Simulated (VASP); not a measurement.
# Sr2SeS (P4/mmm) in VASP: a series of runs, part 2 of 2

VASP 6.6.1. The steps go on from the part before.

## 3. Relaxation of cell and atoms, PBE

This run uses another cell than the first one, of 30.80 Å³/atom, 1.043 times its volume.

File INCAR:

```
SYSTEM = Sr2SeS
ALGO = Normal
EDIFF = 1E-7
EDIFFG = -0.005
ENCUT = 600
GGA = PE
IBRION = 2
ISIF = 3
ISMEAR = -1
LASPH = .TRUE.
LCHARG = .FALSE.
LREAL = .FALSE.
LWAVE = .FALSE.
NELM = 100
NSW = 80
PREC = Accurate
SIGMA = 0.02
```

File KPOINTS:

```
k-points
0
G
  6 6 4
  0 0 0
```

File POSCAR:

```
Sr2SeS
1.0
    4.4331713164      0.0000000000      0.0000000000
    0.0000000000      4.4331713164      0.0000000000
    0.0000000000      0.0000000000      6.2694510000
S Sr Se
1 2 1
Direct
    0.0000000000      0.0000000000      0.0000000000
    0.0000000000      0.0000000000      0.5000000000
    0.5000000000      0.5000000000      0.0000000000
    0.5000000000      0.5000000000      0.5000000000
```

Potentials or basis: VASP PAW PBE potentials, release 64 (S, Sr_sv, Se).

On the command line:

```console
$ cat potpaw_PBE.64/S/POTCAR potpaw_PBE.64/Sr_sv/POTCAR potpaw_PBE.64/Se/POTCAR > POTCAR
$ mpirun -np 1 vasp_std > vasp.out
```

OUTCAR:

```text
SYSTEM = Sr2SeS
   EDIFF = 1E-7
   EDIFFG = -0.005
   ENCUT = 600
   GGA = PE
   IBRION = 2
   ISIF = 3
   ISMEAR = -1
   LASPH = .TRUE.
   LREAL = .FALSE.
   NELM = 100
   NSW = 80
   PREC = Accurate

 ion  position               nearest neighbor table
   1  0.000  0.000  0.000-   3 3.13   3 3.13   3 3.13   3 3.13   2 3.13   2 3.13
   2  0.000  0.000  0.500-   4 3.13   4 3.13   4 3.13   4 3.13   1 3.13   1 3.13   3 4.43   3 4.43
                             3 4.43   3 4.43   3 4.43   3 4.43   3 4.43   3 4.43
   3  0.500  0.500  0.000-   1 3.13   1 3.13   1 3.13   1 3.13   4 3.13   4 3.13   2 4.43   2 4.43
                             2 4.43   2 4.43   2 4.43   2 4.43   2 4.43   2 4.43
   4  0.500  0.500  0.500-   2 3.13   2 3.13   2 3.13   2 3.13   3 3.13   3 3.13

  LATTYP: Found a simple tetragonal cell.
 ALAT       =     4.4331713164
 C/A-ratio  =     1.4142135624

  Lattice vectors:

 A1 = (   4.4331713164,   0.0000000000,   0.0000000000)
 A2 = (   0.0000000000,   4.4331713164,   0.0000000000)
[... 268 lines left out ...]

 E-fermi :   2.1137     XC(G=0):  -8.7534

 val. band max:        1.6096227015   @ k =   0.0000   0.0000   0.0000
 cond. band min:       3.9571141477   @ k =   0.0000   0.0000   0.0000
 fundamental gap:      2.3474914461
 Fermi energy:         2.1137172135

 k-point     1 :       0.0000    0.0000    0.0000
  band No.  band energies     occupation
      1     -32.2179      2.00000
      2     -32.1948      2.00000
      3     -14.3639      2.00000
      4     -14.2517      2.00000
      5     -14.2517      2.00000
      6     -14.1754      2.00000
[... 541 lines left out ...]
     19       7.6647      0.00000
     20       7.7552      0.00000

 [... further k-points ...]

------------------------ aborting loop because EDIFF is reached ----------------------------------------

  FORCE on cell =-STRESS in cart. coord.  units (eV):
  Direction    XX          YY          ZZ          XY          YZ          ZX
  --------------------------------------------------------------------------------------
  -------------------------------------------------------------------------------------
  Total       -0.0000180     -0.0000180      0.0025174      0.0000000      0.0000000      0.0000000
  in kB       -0.0002437     -0.0002437      0.0340472      0.0000000      0.0000000      0.0000000
  external PRESSURE =       0.0111866 kB  Pullay stress =       0.0000000 kB
[... 19 lines left out ...]
  FREE ENERGIE OF THE ION-ELECTRON SYSTEM (eV)
  ---------------------------------------------------
  free  energy   TOTEN  =       -19.2776087895 eV

  energy  without entropy=      -19.2776087895  energy(sigma->0) =      -19.27760879

 reached required accuracy - stopping structural energy minimisation
```

OSZICAR:

```text
N       E                     dE             d eps       ncg     rms          rms(c)
DAV:   1     0.203811287591E+03    0.20381E+03   -0.16030E+04  1200   0.156E+03
DAV:   2    -0.319700417430E+01   -0.20701E+03   -0.19809E+03  1492   0.305E+02
DAV:   3    -0.192529125977E+02   -0.16056E+02   -0.15954E+02  1876   0.728E+01
[... 31 lines left out ...]
DAV:   5    -0.192776083056E+02   -0.21039E-04   -0.25998E-04  1788   0.817E-02    0.305E-02
DAV:   6    -0.192776102810E+02   -0.19754E-05   -0.30222E-05  1620   0.187E-02    0.144E-02
DAV:   7    -0.192776091222E+02    0.11588E-05   -0.67392E-06  2084   0.137E-02    0.373E-03
DAV:   8    -0.192776087045E+02    0.41774E-06   -0.35046E-07  1172   0.325E-03    0.514E-04
DAV:   9    -0.192776087895E+02   -0.85087E-07   -0.21720E-08   780   0.105E-03
   3 F= -.19277609E+02 E0= -.19277609E+02  d E =-.246503E-01
```

Run time: 3.3 min. Hardware: 1 thread of AMD EPYC 7R43 (Zen 3), shared host; peak memory 0.28 GiB.

Results:

```
Free energy                            : -19.2776 eV
Relaxed volume                         : 29.62 Å³/atom
Relaxed cell                           : a = 4.375 Å, b = 4.375 Å, c = 6.188 Å, α = 90.00°, β = 90.00°, γ = 90.00°
Space group after relaxing (to 0.05 Å) : P4/mmm (No. 123)
Energy gained by relaxing              : 6.2 meV/atom
Ionic steps                            : 3
Pressure after relaxing                : 0.0 GPa
Band gap on the k mesh                 : 2.35 eV, direct
```

Step by step:
| step | energy change (eV) | largest force (eV/Å) | pressure (GPa) | volume (Å³) |
| --- | --- | --- | --- | --- |
| 1 | 0.0000 | 0.0000 | -1.61 | 123.21 |
| 2 | -0.0241 | 0.0000 | 0.26 | 117.79 |
| 3 | -0.0247 | 0.0000 | 0.00 | 118.46 |

Final structure:
```
S Sr Se
1.0
     4.37534    0.00000    0.00000
     0.00000    4.37534    0.00000
     0.00000    0.00000    6.18802
S Sr Se
1 2 1
Cartesian
  0.0000 0.0000 0.0000
  0.0000 0.0000 3.0940
  2.1877 2.1877 0.0000
  2.1877 2.1877 3.0940
```

A k mesh can miss the band edges.

## 4. Single point, PBE, non-collinear spin, zero start, spin-orbit coupling

This run uses another cell than the first one, of 29.26 Å³/atom, 0.990 times its volume.

File INCAR:

```
ALGO = Normal ; EDIFF = 1E-7
ENCUT = 520 ; GGA = PE
GGA_COMPAT = False ; ISIF = 2
ISMEAR = 0 ; LASPH = True
LCHARG = True ; LNONCOLLINEAR = True
LORBIT = 11 ; LORBMOM = True
LREAL = False ; LSORBIT = True
LVHAR = True ; LWAVE = False
MAGMOM = 0 0 0 0 0 0 0 0 0 0 0 0 ; NBANDS = 46
NELM = 150 ; PREC = Accurate
SIGMA = 0.01
```

File KPOINTS:

```
k-points
0
Gamma
  6 6 4
```

File POSCAR:

```
Sr2SeS
1.0
    4.3575750447      0.0000000000      0.0000000000
    0.0000000000      4.3575750447      0.0000000000
    0.0000000000      0.0000000000      6.1629381440
S Sr Se
1 2 1
Direct
    0.0000000000      0.0000000000      0.0000000000
    0.0000000000      0.0000000000      0.5000000000
    0.5000000000      0.5000000000      0.0000000000
    0.5000000000      0.5000000000      0.5000000000
```

On the command line:

```console
$ cat potpaw_PBE.64/S/POTCAR potpaw_PBE.64/Sr_sv/POTCAR potpaw_PBE.64/Se/POTCAR > POTCAR
$ mpirun -np 1 vasp_ncl > vasp.out
```

Run time: 5.6 min. Hardware: 1 thread of AMD EPYC 7R43 (Zen 3), shared host; peak memory 0.52 GiB.

The run converged. Its results:

| Quantity | Value |
| --- | --- |
| Free energy | -19.4684 eV |
| Pressure | 0.5 GPa |
| Net moment | 0.00 μB per cell |
| Valence electrons inside the program's atomic spheres | S 3.75; Sr 8.02, 8.00; Se 3.93 |

Moments on the atoms (μB; x, y, z):
```
S   0.00 0.00 0.00
Sr  0.00 0.00 0.00
Sr  0.00 0.00 0.00
Se  0.00 0.00 0.00
```

## 5. Overview

```tsv
task	spin	cell	cutoff (eV)	smearing	gap on the mesh (eV)	pressure (GPa)
single point	off	P4/mmm, 29.54 Å³/atom	520	fermi-dirac 0.02 eV	2.34	0.1
relaxation of cell and atoms	off	relaxed	600	fermi-dirac 0.02 eV	2.35	0.0
single point	non-collinear, zero start, SOC	P4/mmm, 29.26 Å³/atom	520	gaussian 0.01 eV	-	0.5
```

Alike in all rows: level PBE; potentials or basis VASP PAW PBE potentials, release 64 (S, Sr_sv, Se); k mesh 6 × 6 × 4.

Total energies depend on the potentials used, so only differences within one code and one set of settings carry meaning.
